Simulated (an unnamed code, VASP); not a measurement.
Two plane-wave programs on CaI

INCAR

```
PREC = Accurate
ENCUT = 600
EDIFF = 1E-6
ISMEAR = 0
SIGMA = 0.1
LREAL = False
LASPH = True
NELM = 80
ALGO = Normal
ISIF = 3
LWAVE = False
LCHARG = False
GGA = PE
IBRION = 2
NSW = 90
EDIFFG = -0.04
```

The input KPOINTS:

```
Automatic mesh
0
Gamma
  6 6 4
```

File POSCAR:

```
CaI
1.0
    4.3523987200      0.0000000000      0.0000000000
   -2.1761993600      3.7692878600      0.0000000000
    0.0000000000      0.0000000000      4.9738516000
Ca I
1 1
Direct
    0.0000000000      0.0000000000      0.5000000000
    0.0000000000      0.0000000000      0.0000000000
```

Input for the unnamed code:

```yaml
crystal:
  lattice:
    - [4.35239872, 0.0, 0.0]
    - [-2.17619936, 3.76928786, 0.0]
    - [0.0, 0.0, 4.9738516]
  atoms:
    - { symbol: Ca, position: [0.0, 0.0, 0.5] }
    - { symbol: I, position: [0.0, 0.0, 0.0] }
basis:
  ecutwfc: 420
kpoints:
  mp_grid: { grid: [6, 6, 4] }
hamiltonian:
  xc: pbe
scf:
  occupations: { method: gaussian, width: 0.1 }
  lower_state_search: "off"
output:
  forces: true
  stress: true
  eigenvalues: true
relax:
  adjacent_minimum: "off"
  f_tol: 0.04
  max_steps: 70
  cell: { stress_tol: 0.4 }
```

Alike in both runs: task relaxation of cell and atoms; functional PBE; k mesh 6 × 6 × 4; occupations gaussian, width 0.1 eV; no spin polarisation.

|  | VASP | unnamed code |
| --- | --- | --- |
| version | VASP 6.6.1 | unnamed code |
| potentials or method | VASP PAW PBE potentials, release 64 (Ca_sv, I) | scalar-relativistic, plane waves, PAW |
| plane-wave cutoff (eV) | 600 | 420 |
| valence electrons in the cell | 17 | 27 |

```tsv
	VASP	unnamed code	unnamed code less VASP
gap on the k mesh at the Fermi level, each at its own relaxed structure (eV)	none	none	-
relaxed volume (Å³/atom)	50.81	50.51	-0.303
relaxed cell length with the largest relative difference (Å)	4.434	4.425	-0.0091
energy change over the relaxation (meV/atom)	-851	-840	+10.3
```

A gap of «none» marks a metal or a gap that the smearing closes. The two sets of potentials don't hold the same shells in valence.

Caveats: the volume moved by over 15 %; an odd number of electrons without spin polarisation forces a metal; a magnetic or distorted state may lie lower. Spin-orbit coupling is left out, which matters for the levels of I.

Time and hardware:

|  | unnamed code | VASP |
| --- | --- | --- |
| wall time | 15 s | not given |
| run on | 1 thread | 1 core |
| processor | Intel Xeon Platinum 8375C (Ice Lake) | Intel Xeon Platinum 8488C (Sapphire Rapids) |
| launch command | `dft run input.yaml --threads 1 --pin off --max-ram 2048MiB --backend cpu --events-out ev --progress --plain --runs-dir out` | `mpirun -np 1 vasp_std > vasp.out` |

Each run was timed once on a shared host, so it is rough. The unnamed code's time covers its whole relaxation, of 9 steps. The unnamed code was a development build. These times show the scale of the cost.
